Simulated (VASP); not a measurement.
Level of theory: PBEsol GGA, VASP's PBE PAW potentials (set 64) (plane waves; VASP).

Gaps are without spin-orbit coupling.

```json
{
 "volume_per_atom": "9.11 Å³/atom",
 "band gap (over mesh and band path)": "0.26 eV",
 "smallest direct gap (over mesh and band path)": "0.38 eV"
}
```

Question: Which relaxed crystal gives these values?
A. Mg2ZnP2, P3m1 (156)
B. MnHO2, Cm (8)
C. CsAu, Pm-3m (221)
D. NaHF2, R-3m (166)

Answer: B, MnHO2, Cm (8), run in ferromagnetic order (one Mn per cell, 4 μB); its gaps are for that order.
